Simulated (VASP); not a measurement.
# TePd (F-43m) in VASP: notebook

The runs below take TePd through single point, relaxation of cell and atoms, with PBEsol.

Everything below comes from runs of VASP 6.6.1. Logs are shortened: lines on timing, memory, paths and dates and some standing lists are left out, and cuts for length are marked.

## 1. The cell of the first run

Symmetry: F-43m, No. 216, cubic system. Conventional cell: a = 5.948 Å, b = 5.948 Å, c = 5.948 Å, α = 90.00°, β = 90.00°, γ = 90.00°. Within 3.4 Å of Pd (site symmetry -43m) lie 4 Te at 2.58 Å. Te (site symmetry -43m) has 4 Pd at 2.58 Å within 3.4 Å.

## 2. Single point, PBEsol

INCAR reads:

```
ALGO = Normal
EDIFF = 1E-6
ENCUT = 500
GGA = PS
GGA_COMPAT = False
ISIF = 2
ISMEAR = -1
LASPH = True
LCHARG = False
LREAL = False
LWAVE = False
NBANDS = 15
NELM = 120
PREC = Accurate
SIGMA = 0.1
```

KPOINTS reads:

```
k-points
0
Gamma
  5 5 5
```

POSCAR reads:

```
TePd
1.0
    0.0000000000      2.9741733063      2.9741733063
    2.9741733063      0.0000000000      2.9741733063
    2.9741733063      2.9741733063      0.0000000000
Pd Te
1 1
Direct
    0.0000000000      0.0000000000      0.0000000000
    0.2500000000      0.2500000000      0.2500000000
```

Potentials or basis: VASP PAW PBE potentials, release 64 (Pd, Te).

Run with:

```sh
$ cat potpaw_PBE.64/Pd/POTCAR potpaw_PBE.64/Te/POTCAR > POTCAR
$ mpirun -np 1 vasp_std > vasp.out
```

OUTCAR:

```text
EDIFF = 1E-6
   ENCUT = 500
   GGA = PS
   ISIF = 2
   ISMEAR = -1
   LASPH = True
   LREAL = False
   NELM = 120
   PREC = Accurate

 ion  position               nearest neighbor table
   1  0.000  0.000  0.000-   2 2.58   2 2.58   2 2.58   2 2.58
   2  0.250  0.250  0.250-   1 2.58   1 2.58   1 2.58   1 2.58

  LATTYP: Found a face centered cubic cell.
 ALAT       =     5.9483466126

  Lattice vectors:

 A1 = (   0.0000000000,   2.9741733063,   2.9741733063)
 A2 = (   2.9741733063,   0.0000000000,   2.9741733063)
 A3 = (   2.9741733063,   2.9741733063,   0.0000000000)

Analysis of symmetry for initial positions (statically):
=====================================================================
 Subroutine PRICEL returns:
 Original cell was already a primitive cell.

 Routine SETGRP: Setting up the symmetry group for a
 face centered cubic supercell.

 Subroutine GETGRP returns: Found 24 space group operations
 (whereof 24 operations were pure point group operations)
 out of a pool of 48 trial point group operations.

The static configuration has the point symmetry T_d .

Analysis of symmetry for dynamics (positions and initial velocities):
=====================================================================
 Subroutine PRICEL returns:
 Original cell was already a primitive cell.

 Routine SETGRP: Setting up the symmetry group for a
 face centered cubic supercell.

 Subroutine GETGRP returns: Found 24 space group operations
 (whereof 24 operations were pure point group operations)
 out of a pool of 48 trial point group operations.

The dynamic configuration has the point symmetry T_d .

 Subroutine INISYM returns: Found 24 space group operations
 (whereof 24 operations are pure point group operations),
 and found     1 'primitive' translations

----------------------------------------------------------------------------------------

                                     Primitive cell

  volume of cell :      52.6173

  direct lattice vectors                    reciprocal lattice vectors
     0.000000000  2.974173306  2.974173306    -0.168113942  0.168113942  0.168113942
     2.974173306  0.000000000  2.974173306     0.168113942 -0.168113942  0.168113942
     2.974173306  2.974173306  0.000000000     0.168113942  0.168113942 -0.168113942

  length of vectors
     4.206116227  4.206116227  4.206116227     0.291181890  0.291181890  0.291181890

  position of ions in fractional coordinates (direct lattice)
     0.000000000  0.000000000  0.000000000
     0.250000000  0.250000000  0.250000000

  ion indices of the primitive-cell ions
   primitive index   ion index
                 1           1
                 2           2

----------------------------------------------------------------------------------------

 KPOINTS: k-points

Automatic generation of k-mesh.
 Grid dimensions read from file:
 generate k-points for:    5    5    5

 Generating k-lattice:

  Cartesian coordinates                     Fractional coordinates (reciprocal lattice)
    -0.033622788  0.033622788  0.033622788     0.200000000  0.000000000  0.000000000
     0.033622788 -0.033622788  0.033622788     0.000000000  0.200000000  0.000000000
     0.033622788  0.033622788 -0.033622788     0.000000000  0.000000000  0.200000000

  Length of vectors
     0.058236378  0.058236378  0.058236378

  Shift w.r.t. Gamma in fractional coordinates (k-lattice)
     0.000000000  0.000000000  0.000000000

 Subroutine IBZKPT returns following result:
 ===========================================

 Found     10 irreducible k-points:

 Following reciprocal coordinates:
            Coordinates               Weight
  0.000000  0.000000  0.000000      1.000000
  0.200000  0.000000  0.000000      8.000000
  0.400000  0.000000  0.000000      8.000000
  0.200000  0.200000  0.000000      6.000000
  0.400000  0.200000  0.000000     24.000000
 -0.400000  0.200000  0.000000     24.000000
 -0.200000  0.200000  0.000000     12.000000
  0.400000  0.400000  0.000000      6.000000
 -0.400000  0.400000  0.000000     12.000000
 -0.400000  0.400000  0.200000     24.000000
   k-points           NKPTS =     10   k-points in BZ     NKDIM =     10   number of bands    NBANDS=     15
   number of dos      NEDOS =    301   number of ions     NIONS =      2
   total plane-waves  NPLWV =  32768
   dimension x,y,z NGX =    32 NGY =   32 NGZ =   32
   dimension x,y,z NGXF=    64 NGYF=   64 NGZF=   64
   ions per type =               1   1
   NGX,Y,Z   is equivalent  to a cutoff of  12.65, 12.65, 12.65 a.u.
   NGXF,Y,Z  is equivalent  to a cutoff of  25.30, 25.30, 25.30 a.u.
 SYSTEM =  unknown system
   PREC   = accura    normal or accurate (medium, high low for compatibility)
   ISTART =      0    job   : 0-new  1-cont  2-samecut
   ICHARG =      2    charge: 1-file 2-atom 10-const
   ISPIN  =      1    spin polarized calculation?
   LNONCOLLINEAR =      F non collinear calculations
   LSORBIT =      F    spin-orbit coupling
   LASPH  =      T    aspherical Exc in radial PAW
   ENCUT  =  500.0 eV  36.75 Ry    6.06 a.u.   7.67  7.67  7.67*2*pi/ulx,y,z
   NELM   =    120;   NELMIN=  2; NELMDL= -5     # of ELM steps
   EDIFF  = 0.1E-05   stopping-criterion for ELM
   LREAL  =      F    real-space projection
[... 7 lines left out ...]
   TEBEG  =    0.0;   TEEND  =   0.0 temperature during run
   PSTRESS=    0.0 pullay stress
   NELECT =      16.0000    total number of electrons
   NUPDOWN=      -1.0000    fix difference up-down
   EMIN   =  10.00;   EMAX   =-10.00  energy-range for DOS
   EFERMI =   0.00;   METHOD = LEGACY
   ISMEAR =    -1;   SIGMA  =   0.10  broadening in eV -4-tet -1-fermi 0-gaus
   EFERMI_NEDOS =   21; number of points for ismear=-14 and -15
   IALGO  =     38    algorithm
   IMIX   =      4    mixing-type and parameters
     AMIX     =   0.40;   BMIX     =  1.00
     AMIX_MAG =   1.60;   BMIX_MAG =  1.00
  volume/ion in A,a.u.               =      26.31       177.54
  Fermi-wavevector in a.u.,A,eV,Ry     =   1.100876  2.080355 16.489293  1.211929
  Thomas-Fermi vector in A             =   2.237295
   LORBIT       =      0    0 simple, 1 ext, 2 COOP (PROOUT), +10 PAW based schemes
   GGA     = PS    functional components
   LHFCALC =     F    Hartree Fock is set to
   AEXX    =    0.0000 exact exchange contribution
   IVDW    =     0    specifies the selected vdW correction
   LEPSILON=     F    determine dielectric tensor
   LRPA    =     F    only Hartree local field effects (RPA)
 non-spin polarized calculation
  energy-cutoff  :      500.00
  volume of cell :       52.62
 maximum number of plane-waves:      1363
   NGX = 15   NGY = 15   NGZ = 15

 number of electron      15.9999998 magnetization

 Free energy of the ion-electron system (eV)
  ---------------------------------------------------
  ext. energy  EPLUGINS =         0.00000000
  ---------------------------------------------------
  free energy    TOTEN  =        -9.71515238 eV

  energy without entropy =       -9.64681996  energy(sigma->0) =       -9.68098617

 E-fermi :   5.9944     XC(G=0): -10.0065

 val. band max:        5.6052046078   @ k =  -0.2000   0.2000   0.0000
 cond. band min:       6.0066954133   @ k =   0.2000   0.0000   0.0000
 fundamental gap:      0.4014908055
 Fermi energy:         5.9943650050

 k-point     1 :       0.0000    0.0000    0.0000
  band No.  band energies     occupation
      1      -6.3988      2.00000
      2       1.3958      2.00000
      3       1.3958      2.00000
      4       1.3958      2.00000
      5       3.1403      2.00000
      6       3.1403      2.00000
      7       8.2896      0.00000
      8       8.2896      0.00000
      9       8.2896      0.00000
     10       8.8587      0.00000
     11      12.0734      0.00000
     12      12.0734      0.00000
     13      12.0734      0.00000
     14      15.6042      0.00000
     15      17.2279      0.00000

 k-point     2 :       0.2000    0.0000    0.0000
  band No.  band energies     occupation
      1      -6.1472      2.00000
      2       1.2142      2.00000
      3       1.5011      2.00000
      4       1.5011      2.00000
      5       3.1161      2.00000
      6       3.1161      2.00000
      7       6.0067      0.93843
      8       7.7110      0.00000
      9       7.7110      0.00000
     10       9.8804      0.00000
     11      12.4752      0.00000
     12      12.6676      0.00000
     13      12.6676      0.00000
     14      15.8724      0.00000
     15      16.0215      0.00000

 k-point     3 :       0.4000    0.0000    0.0000
  band No.  band energies     occupation
      1      -5.6837      2.00000
      2       1.0627      2.00000
      3       1.6416      2.00000
      4       1.6416      2.00000
      5       3.1750      2.00000
      6       3.1750      2.00000
      7       3.8045      2.00000
      8       6.8968      0.00024
      9       6.8968      0.00024
     10       9.8307      0.00000
     11      12.8581      0.00000
     12      12.8581      0.00000
     13      14.0455      0.00000
     14      16.2061      0.00000
     15      17.2889      0.00000

 k-point     4 :       0.2000    0.2000    0.0000
  band No.  band energies     occupation
      1      -6.0626      2.00000
      2       1.0836      2.00000
      3       1.5972      2.00000
      4       1.5972      2.00000
      5       2.9904      2.00000
      6       3.2019      2.00000
      7       6.5101      0.01145
      8       6.8355      0.00044
      9       6.8355      0.00044
     10      10.4438      0.00000
     11      11.1484      0.00000
     12      13.7246      0.00000
     13      13.7246      0.00000
     14      14.2935      0.00000
     15      17.5445      0.00000

 k-point     5 :       0.4000    0.2000    0.0000
  band No.  band energies     occupation
      1      -5.6607      2.00000
      2       0.9780      2.00000
      3       1.7318      2.00000
      4       1.7925      2.00000
      5       3.0348      2.00000
      6       3.2409      2.00000
      7       4.3780      2.00000
      8       6.0639      0.66564
      9       6.0660      0.65622
     10      10.6747      0.00000
     11      12.0500      0.00000
     12      13.2783      0.00000
     13      14.2333      0.00000
     14      16.5555      0.00000
     15      18.0797      0.00000

 k-point     6 :      -0.4000    0.2000    0.0000
  band No.  band energies     occupation
      1      -5.4893      2.00000
      2       1.2632      2.00000
      3       1.5865      2.00000
      4       1.8064      2.00000
      5       3.0731      2.00000
      6       3.1396      2.00000
      7       3.6650      2.00000
      8       5.3141      1.99778
      9       6.3242      0.07123
     10      10.8131      0.00000
     11      12.4153      0.00000
     12      13.7161      0.00000
     13      14.9785      0.00000
     14      16.4944      0.00000
     15      17.1077      0.00000

 k-point     7 :      -0.2000    0.2000    0.0000
  band No.  band energies     occupation
      1      -5.8169      2.00000
      2       1.1447      2.00000
      3       1.5638      2.00000
      4       1.6400      2.00000
      5       3.0302      2.00000
      6       3.2110      2.00000
      7       5.0435      1.99985
      8       5.6052      1.95999
      9       7.3494      0.00000
     10      11.1469      0.00000
     11      12.2947      0.00000
     12      12.9115      0.00000
     13      13.1221      0.00000
     14      15.3183      0.00000
     15      17.9599      0.00000

 k-point     8 :       0.4000    0.4000    0.0000
  band No.  band energies     occupation
      1      -5.4390      2.00000
      2       0.6784      2.00000
      3       2.1156      2.00000
      4       2.1156      2.00000
      5       3.0156      2.00000
      6       3.3040      2.00000
      7       4.4243      2.00000
      8       5.0621      1.99982
      9       5.0621      1.99982
     10       9.9007      0.00000
     11      10.7592      0.00000
     12      16.4434      0.00000
     13      16.7100      0.00000
     14      16.7100      0.00000
     15      17.5948      0.00000

 k-point     9 :      -0.4000    0.4000    0.0000
  band No.  band energies     occupation
      1      -5.3300      2.00000
      2       0.8784      2.00000
      3       2.1183      2.00000
      4       2.1847      2.00000
      5       3.0600      2.00000
      6       3.2221      2.00000
      7       3.6194      2.00000
      8       4.5449      2.00000
      9       5.2209      1.99913
     10      10.3358      0.00000
     11      11.8517      0.00000
     12      15.5812      0.00000
     13      15.6550      0.00000
     14      16.8644      0.00000
     15      18.1288      0.00000

 k-point    10 :      -0.4000    0.4000    0.2000
  band No.  band energies     occupation
      1      -5.3947      2.00000
      2       1.1428      2.00000
      3       1.6609      2.00000
      4       2.1418      2.00000
      5       3.0605      2.00000
      6       3.1755      2.00000
      7       4.0054      2.00000
      8       4.3827      2.00000
      9       5.5331      1.98035
     10      11.7696      0.00000
     11      12.3633      0.00000
     12      12.7284      0.00000
     13      15.3586      0.00000
     14      17.1001      0.00000
     15      18.0775      0.00000

------------------------ aborting loop because EDIFF is reached ----------------------------------------

  FORCE on cell =-STRESS in cart. coord.  units (eV):
  Direction    XX          YY          ZZ          XY          YZ          ZX
  --------------------------------------------------------------------------------------
  -------------------------------------------------------------------------------------
  Total       -0.0197290     -0.0197290     -0.0197290     -0.0000000     -0.0000000      0.0000000
  in kB       -0.6007404     -0.6007404     -0.6007404     -0.0000000     -0.0000000      0.0000000
  external PRESSURE =      -0.6007404 kB  Pullay stress =       0.0000000 kB

 VOLUME and BASIS-vectors are now :
 -----------------------------------------------------------------------------
  energy-cutoff  :      500.00
  volume of cell :       52.62
      direct lattice vectors                 reciprocal lattice vectors
     0.000000000  2.974173306  2.974173306    -0.168113942  0.168113942  0.168113942
     2.974173306  0.000000000  2.974173306     0.168113942 -0.168113942  0.168113942
     2.974173306  2.974173306  0.000000000     0.168113942  0.168113942 -0.168113942

 POSITION                                       TOTAL-FORCE (eV/Angst)
 -----------------------------------------------------------------------------------
      0.00000      0.00000      0.00000        -0.000000      0.000000     -0.000000
      1.48709      1.48709      1.48709         0.000000     -0.000000      0.000000
 -----------------------------------------------------------------------------------
    total drift:                                0.000000      0.000000      0.000000

  FREE ENERGIE OF THE ION-ELECTRON SYSTEM (eV)
  ---------------------------------------------------
  free  energy   TOTEN  =        -9.7151523849 eV

  energy  without entropy=       -9.6468199606  energy(sigma->0) =       -9.68098617
```

Wall time 5.7 s (1 thread of Intel Xeon 8481C, shared host); peak memory 0.17 GiB.

Results:

* Free energy: -9.7152 eV
* Pressure: -0.1 GPa
* Band gap on the k mesh: zero (bands 8 and 9 overlap by 3.23 eV)

Caveat: the k points lie up to 0.37 Å⁻¹ apart, too coarse for converged energies and pressures of a metal; the PAW data sets were made with another functional, which shifts forces and pressure a little; spin-orbit coupling is left out, which moves the levels of the heavy elements.

## 3. Relaxation of cell and atoms, PBEsol

This run uses another cell than the first one, of 27.30 Å³/atom.

INCAR reads:

```
PREC = Accurate ; ENCUT = 500
EDIFF = 1E-7 ; ISMEAR = -1
SIGMA = 0.1 ; LREAL = F
LASPH = T ; NELM = 120
ALGO = Normal ; ISIF = 3
LWAVE = F ; LCHARG = F
GGA = PS ; IBRION = 2
NSW = 60 ; EDIFFG = -0.01
GGA_COMPAT = F ; NELMIN = 4
```

KPOINTS reads:

```
regular mesh
0
Gamma
  5 5 5
```

POSCAR reads:

```
TePd
1.0
    0.0000000000      3.0112392700      3.0112392700
    3.0112392700      0.0000000000      3.0112392700
    3.0112392700      3.0112392700      0.0000000000
Pd Te
1 1
Direct
    0.0000000000      0.0000000000      0.0000000000
    0.2500000000      0.2500000000      0.2500000000
```

Potentials or basis: VASP PAW PBE potentials, release 64 (Pd, Te).

Run with:

```sh
$ cat potpaw_PBE.64/Pd/POTCAR potpaw_PBE.64/Te/POTCAR > POTCAR
$ mpirun -np 1 vasp_std > vasp.out
```

It took 20 s on 1 thread of Intel Xeon 8481C, shared host; peak memory 0.19 GiB.

The run converged. Its results:

```yaml
Free_energy: -9.7154 eV
Relaxed_volume: 26.29 Å³/atom
Relaxed_cell: a = 4.205 Å, b = 4.205 Å, c = 4.205 Å, α = 60.00°, β = 60.00°, γ = 60.00°
Space_group_after_relaxing_to_0.1_Å: F-43m (No. 216)
Energy_gained_by_relaxing: 9.2 meV/atom
Ionic_steps: 3
Pressure_after_relaxing: 0.0 GPa
Band_gap_on_the_k_mesh: zero (bands 8 and 9 overlap by 3.23 eV)
```

The path:
| step | energy change (eV) | largest force (eV/Å) | pressure (GPa) | volume (Å³) |
| --- | --- | --- | --- | --- |
| 1 | 0.0000 | 0.0000 | -2.77 | 54.61 |
| 2 | -0.0054 | 0.0000 | 2.69 | 50.96 |
| 3 | -0.0184 | 0.0000 | -0.01 | 52.57 |

Final structure:
```cif
data_structure
_symmetry_space_group_name_H-M 'P 1'
_symmetry_Int_Tables_number 1
_cell_length_a 4.2049
_cell_length_b 4.2049
_cell_length_c 4.2049
_cell_angle_alpha 60.000
_cell_angle_beta 60.000
_cell_angle_gamma 60.000
_cell_volume 52.57
loop_
_atom_site_label
_atom_site_type_symbol
_atom_site_fract_x
_atom_site_fract_y
_atom_site_fract_z
_atom_site_occupancy
Pd1 Pd 0.00000 0.00000 0.00000 1
Te1 Te 0.25000 0.25000 0.25000 1
```

Levels at points of the mesh, in eV from the Fermi level:
```
           k point  band 4  band 5  band 6  band 7  band 8  band 9  band 10  band 11
(0.00, 0.00, 0.00)   -4.60   -2.86   -2.86    2.30    2.30    2.30     2.87     6.08
```

Caveat: the k points lie up to 0.37 Å⁻¹ apart in the final cell, too coarse for converged energies and pressures of a metal; the PAW data sets were made with another functional, which shifts forces and pressure a little; spin-orbit coupling is left out, which moves the levels of the heavy elements.

The gap in the log of VASP goes by the Fermi energy; the results here count the filled bands.